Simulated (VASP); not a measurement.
# YCoO3 (Pm-3m) in VASP: single point with LDA

Aim: the single point of YCoO3 with LDA.

All numbers are computed with VASP 6.6.1; they aren't measurements. Logs are shortened: lines on timing, memory, paths and dates and some standing lists are left out, and cuts for length are marked.

### Step 1. The crystal as given

Symmetry: Pm-3m, No. 221, cubic system. The conventional cell has a = 3.639 Å, b = 3.639 Å, c = 3.639 Å, α = 90.00°, β = 90.00°, γ = 90.00°. Around Y (site symmetry m-3m) lie 12 O at 2.57 Å. Around Co (site symmetry m-3m) lie 6 O at 1.82 Å. O (site symmetry 4/mmm) is surrounded by 2 Co at 1.82 Å.

The cell was built by a generator and needn't be a form met in nature.

### Step 2. Single point, LDA

File INCAR:

```
  ALGO = Normal
  EDIFF = 1E-6
  ENCUT = 520
  GGA = CA
  ISIF = 2
  ISMEAR = 0
  LASPH = T
  LCHARG = F
  LREAL = F
  LWAVE = F
  NBANDS = 27
  NELM = 60
  PREC = Accurate
  SIGMA = 0.08
```

File KPOINTS:

```
k-points
0
Gamma
  6 6 6
```

File POSCAR:

```
YCoO3
1.0
    0.0000000000     -3.6388526600      0.0000000000
    0.0000000000      0.0000000000      3.6388526600
   -3.6388526600      0.0000000000      0.0000000000
Y Co O
1 1 3
Direct
    0.0000000000      0.0000000000      0.0000000000
    0.5000000000      0.5000000000      0.5000000000
    0.5000000000      0.5000000000      0.0000000000
    0.5000000000      0.0000000000      0.5000000000
    0.0000000000      0.5000000000      0.5000000000
```

Potentials or basis: VASP PAW LDA potentials, release 64 (Y_sv, Co, O).

Command:

```console
cat potpaw_LDA.64/Y_sv/POTCAR potpaw_LDA.64/Co/POTCAR potpaw_LDA.64/O/POTCAR > POTCAR
mpirun -np 1 vasp_std > vasp.out
```

OUTCAR:

```text
EDIFF = 1E-6
   ENCUT = 520
   GGA = CA
   ISIF = 2
   ISMEAR = 0
   LASPH = T
   LREAL = F
   NELM = 60
   PREC = Accurate

 ion  position               nearest neighbor table
   1  0.000  0.000  0.000-   3 2.57   4 2.57   5 2.57   4 2.57   5 2.57   3 2.57   5 2.57   5 2.57
                             3 2.57   4 2.57   4 2.57   3 2.57   2 3.15   2 3.15   2 3.15   2 3.15
   2  0.500  0.500  0.500-   3 1.82   4 1.82   5 1.82   3 1.82   4 1.82   5 1.82   1 3.15   1 3.15
                             1 3.15   1 3.15   1 3.15   1 3.15   1 3.15   1 3.15
   3  0.500  0.500  0.000-   2 1.82   2 1.82   1 2.57   1 2.57   1 2.57   1 2.57
   4  0.500  0.000  0.500-   2 1.82   2 1.82   1 2.57   1 2.57   1 2.57   1 2.57
   5  0.000  0.500  0.500-   2 1.82   2 1.82   1 2.57   1 2.57   1 2.57   1 2.57

  LATTYP: Found a simple cubic cell.
 ALAT       =     3.6388526600

  Lattice vectors:

 A1 = (   0.0000000000,  -3.6388526600,   0.0000000000)
 A2 = (   0.0000000000,   0.0000000000,   3.6388526600)
 A3 = (  -3.6388526600,   0.0000000000,   0.0000000000)

Analysis of symmetry for initial positions (statically):
=====================================================================
 Subroutine PRICEL returns:
 Original cell was already a primitive cell.

 Routine SETGRP: Setting up the symmetry group for a
 simple cubic supercell.

 Subroutine GETGRP returns: Found 48 space group operations
 (whereof 48 operations were pure point group operations)
 out of a pool of 48 trial point group operations.

The static configuration has the point symmetry O_h .

Analysis of symmetry for dynamics (positions and initial velocities):
=====================================================================
 Subroutine PRICEL returns:
 Original cell was already a primitive cell.

 Routine SETGRP: Setting up the symmetry group for a
 simple cubic supercell.

 Subroutine GETGRP returns: Found 48 space group operations
 (whereof 48 operations were pure point group operations)
 out of a pool of 48 trial point group operations.

The dynamic configuration has the point symmetry O_h .

 Subroutine INISYM returns: Found 48 space group operations
 (whereof 48 operations are pure point group operations),
 and found     1 'primitive' translations

----------------------------------------------------------------------------------------

                                     Primitive cell

  volume of cell :      48.1830

  direct lattice vectors                    reciprocal lattice vectors
     0.000000000 -3.638852660  0.000000000     0.000000000 -0.274811896  0.000000000
     0.000000000  0.000000000  3.638852660     0.000000000  0.000000000  0.274811896
    -3.638852660  0.000000000  0.000000000    -0.274811896  0.000000000  0.000000000

  length of vectors
     3.638852660  3.638852660  3.638852660     0.274811896  0.274811896  0.274811896

  position of ions in fractional coordinates (direct lattice)
     0.000000000  0.000000000  0.000000000
     0.500000000  0.500000000  0.500000000
     0.500000000  0.500000000  0.000000000
     0.500000000  0.000000000  0.500000000
     0.000000000  0.500000000  0.500000000

  ion indices of the primitive-cell ions
   primitive index   ion index
                 1           1
                 2           2
                 3           3
                 4           4
                 5           5

----------------------------------------------------------------------------------------

 KPOINTS: k-points

Automatic generation of k-mesh.
 Grid dimensions read from file:
 generate k-points for:    6    6    6

 Generating k-lattice:

  Cartesian coordinates                     Fractional coordinates (reciprocal lattice)
     0.000000000 -0.045801983  0.000000000     0.166666667  0.000000000  0.000000000
     0.000000000  0.000000000  0.045801983     0.000000000  0.166666667  0.000000000
    -0.045801983  0.000000000  0.000000000     0.000000000  0.000000000  0.166666667

  Length of vectors
     0.045801983  0.045801983  0.045801983

  Shift w.r.t. Gamma in fractional coordinates (k-lattice)
     0.000000000  0.000000000  0.000000000

 Subroutine IBZKPT returns following result:
 ===========================================

 Found     20 irreducible k-points:

 Following reciprocal coordinates:
            Coordinates               Weight
  0.000000  0.000000  0.000000      1.000000
  0.166667  0.000000  0.000000      6.000000
  0.333333  0.000000  0.000000      6.000000
  0.500000  0.000000  0.000000      3.000000
  0.166667  0.166667  0.000000     12.000000
  0.333333  0.166667  0.000000     24.000000
[... 12 lines left out ...]
  0.500000  0.500000  0.333333      6.000000
  0.500000  0.500000  0.500000      1.000000
   k-points           NKPTS =     20   k-points in BZ     NKDIM =     20   number of bands    NBANDS=     27
   number of dos      NEDOS =    301   number of ions     NIONS =      5
   total plane-waves  NPLWV =  21952
   dimension x,y,z NGX =    28 NGY =   28 NGZ =   28
   dimension x,y,z NGXF=    56 NGYF=   56 NGZF=   56
   ions per type =               1   1   3
   NGX,Y,Z   is equivalent  to a cutoff of  12.79, 12.79, 12.79 a.u.
   NGXF,Y,Z  is equivalent  to a cutoff of  25.58, 25.58, 25.58 a.u.
 SYSTEM =  unknown system
   PREC   = accura    normal or accurate (medium, high low for compatibility)
   ISTART =      0    job   : 0-new  1-cont  2-samecut
   ICHARG =      2    charge: 1-file 2-atom 10-const
   ISPIN  =      1    spin polarized calculation?
   LNONCOLLINEAR =      F non collinear calculations
   LSORBIT =      F    spin-orbit coupling
   LASPH  =      T    aspherical Exc in radial PAW
   ENCUT  =  520.0 eV  38.22 Ry    6.18 a.u.   6.77  6.77  6.77*2*pi/ulx,y,z
   NELM   =     60;   NELMIN=  2; NELMDL= -5     # of ELM steps
   EDIFF  = 0.1E-05   stopping-criterion for ELM
   LREAL  =      F    real-space projection
   EDIFFG = 0.1E-04   stopping-criterion for IOM
   NSW    =      0    number of steps for IOM
   IBRION =     -1    ionic relax: 0-MD 1-quasi-New 2-CG
   NFREE  =      0    steps in history (QN), initial steepest desc. (CG)
   ISIF   =      2    stress and relaxation
   ISYM   =      2    0-nonsym 1-usesym 2-fastsym
   POTIM  = 0.5000    time-step for ionic-motion
   TEBEG  =    0.0;   TEEND  =   0.0 temperature during run
   PSTRESS=    0.0 pullay stress
   NELECT =      38.0000    total number of electrons
   NUPDOWN=      -1.0000    fix difference up-down
   EMIN   =  10.00;   EMAX   =-10.00  energy-range for DOS
   EFERMI =   0.00;   METHOD = LEGACY
   ISMEAR =     0;   SIGMA  =   0.08  broadening in eV -4-tet -1-fermi 0-gaus
   EFERMI_NEDOS =   21; number of points for ismear=-14 and -15
   IALGO  =     38    algorithm
   IMIX   =      4    mixing-type and parameters
     AMIX     =   0.40;   BMIX     =  1.00
     AMIX_MAG =   1.60;   BMIX_MAG =  1.00
  volume/ion in A,a.u.               =       9.64        65.03
  Fermi-wavevector in a.u.,A,eV,Ry     =   1.512533  2.858273 31.126816  2.287756
  Thomas-Fermi vector in A             =   2.622445
   LORBIT       =      0    0 simple, 1 ext, 2 COOP (PROOUT), +10 PAW based schemes
   GGA     = CA    functional components
   LHFCALC =     F    Hartree Fock is set to
   AEXX    =    0.0000 exact exchange contribution
   IVDW    =     0    specifies the selected vdW correction
   LEPSILON=     F    determine dielectric tensor
   LRPA    =     F    only Hartree local field effects (RPA)
 non-spin polarized calculation
 Gauss-broadening in eV      SIGMA  =   0.08
  energy-cutoff  :      520.00
  volume of cell :       48.18
 maximum number of plane-waves:      1328
 NGX is ok and might be reduce to    28
   NGX = 13   NGY = 13   NGZ = 13

 number of electron      38.0000006 magnetization

 Free energy of the ion-electron system (eV)
  ---------------------------------------------------
  ext. energy  EPLUGINS =         0.00000000
  ---------------------------------------------------
  free energy    TOTEN  =       -43.34807786 eV

  energy without entropy =      -43.33070709  energy(sigma->0) =      -43.33939248

 E-fermi :   7.0236     XC(G=0): -12.9555

 val. band max:        7.0216052854   @ k =   0.5000   0.0000   0.0000
 cond. band min:       7.0264054166   @ k =   0.5000   0.3333   0.3333
 fundamental gap:      0.0048001312
 Fermi energy:         7.0235619992

 k-point     1 :       0.0000    0.0000    0.0000
  band No.  band energies     occupation
      1     -35.2387      2.00000
      2     -15.2488      2.00000
      3     -15.2488      2.00000
      4     -15.2488      2.00000
      5     -13.2253      2.00000
      6     -11.0143      2.00000
[... 19 lines left out ...]
     26      11.2696      0.00000
     27      11.8593      0.00000

 k-point     2 :       0.1667    0.0000    0.0000
  band No.  band energies     occupation
      1     -35.2326      2.00000
      2     -15.5051      2.00000
      3     -15.2371      2.00000
      4     -15.2371      2.00000
      5     -12.8851      2.00000
      6     -10.9993      2.00000
[... 19 lines left out ...]
     26      11.7670      0.00000
     27      12.5766      0.00000

 k-point     3 :       0.3333    0.0000    0.0000
  band No.  band energies     occupation
      1     -35.2204      2.00000
      2     -15.8996      2.00000
      3     -15.2135      2.00000
      4     -15.2135      2.00000
      5     -12.1996      2.00000
      6     -11.0967      2.00000
[... 19 lines left out ...]
     26      12.8030      0.00000
     27      14.2210      0.00000

 k-point     4 :       0.5000    0.0000    0.0000
  band No.  band energies     occupation
      1     -35.2143      2.00000
      2     -16.0643      2.00000
      3     -15.2016      2.00000
      4     -15.2016      2.00000
      5     -11.6124      2.00000
      6     -11.4247      2.00000
[... 19 lines left out ...]
     26      13.3600      0.00000
     27      15.9329      0.00000
[... 396 lines left out ...]
      4     -15.4243      2.00000
      5     -11.4300      2.00000
      6     -11.2180      2.00000
[... 19 lines left out ...]
     26      12.8672      0.00000
     27      16.0540      0.00000

 k-point    19 :       0.5000    0.5000    0.3333
  band No.  band energies     occupation
      1     -35.1767      2.00000
      2     -15.5605      2.00000
      3     -15.5605      2.00000
      4     -15.4139      2.00000
      5     -11.4517      2.00000
      6     -11.1883      2.00000
[... 19 lines left out ...]
     26      12.8145      0.00000
     27      15.5901      0.00000

 k-point    20 :       0.5000    0.5000    0.5000
  band No.  band energies     occupation
      1     -35.1715      2.00000
      2     -15.4969      2.00000
      3     -15.4969      2.00000
      4     -15.4969      2.00000
      5     -11.3072      2.00000
      6     -11.3072      2.00000
[... 19 lines left out ...]
     26      12.6393      0.00000
     27      15.0733      0.00000

------------------------ aborting loop because EDIFF is reached ----------------------------------------

  FORCE on cell =-STRESS in cart. coord.  units (eV):
  Direction    XX          YY          ZZ          XY          YZ          ZX
  --------------------------------------------------------------------------------------
  -------------------------------------------------------------------------------------
  Total        0.2544081      0.2544081      0.2544081      0.0000000      0.0000000      0.0000000
  in kB        8.4595667      8.4595667      8.4595667      0.0000000      0.0000000      0.0000000
  external PRESSURE =       8.4595667 kB  Pullay stress =       0.0000000 kB

 VOLUME and BASIS-vectors are now :
 -----------------------------------------------------------------------------
  energy-cutoff  :      520.00
  volume of cell :       48.18
      direct lattice vectors                 reciprocal lattice vectors
     0.000000000 -3.638852660  0.000000000     0.000000000 -0.274811896  0.000000000
     0.000000000  0.000000000  3.638852660     0.000000000  0.000000000  0.274811896
    -3.638852660  0.000000000  0.000000000    -0.274811896  0.000000000  0.000000000

 POSITION                                       TOTAL-FORCE (eV/Angst)
 -----------------------------------------------------------------------------------
      0.00000      0.00000      0.00000         0.000000      0.000000      0.000000
     -1.81943     -1.81943      1.81943         0.000000      0.000000      0.000000
      0.00000     -1.81943      1.81943         0.000000      0.000000      0.000000
     -1.81943     -1.81943      0.00000         0.000000      0.000000      0.000000
     -1.81943      0.00000      1.81943         0.000000      0.000000      0.000000
 -----------------------------------------------------------------------------------
    total drift:                               -0.000000     -0.000000      0.000000

  FREE ENERGIE OF THE ION-ELECTRON SYSTEM (eV)
  ---------------------------------------------------
  free  energy   TOTEN  =       -43.3480778604 eV

  energy  without entropy=      -43.3307070947  energy(sigma->0) =      -43.33939248
```

Wall time 28 s (1 thread of Intel Xeon 6975P-C (Granite Rapids), shared host); peak memory 0.17 GiB.

What came out:

* Free energy: -43.3481 eV
* Pressure: 0.8 GPa
* Band gap on the k mesh: none (metal or under the smearing width)

Levels at points of the mesh, in eV from the Fermi level:
```
           k point  band 16  band 17  band 18  band 19  band 20  band 21  band 22  band 23
(0.00, 0.00, 0.00)    -2.08    -2.01    -2.01    -2.01    -0.61    -0.61     1.77     1.77
(0.50, 0.00, 0.00)    -2.70    -1.96    -0.53     0.00     0.00     1.89     4.14     4.15
(0.50, 0.50, 0.00)    -1.72    -0.21    -0.19    -0.19     0.51     4.02     4.59     4.80
(0.50, 0.50, 0.50)    -1.50     0.20     0.20     0.20     3.81     3.81     3.81     4.03
```

Caveat: the run has no spin polarisation; semilocal functionals often make such compounds metallic where correlation or magnetic order opens a gap, which also shifts bond lengths.
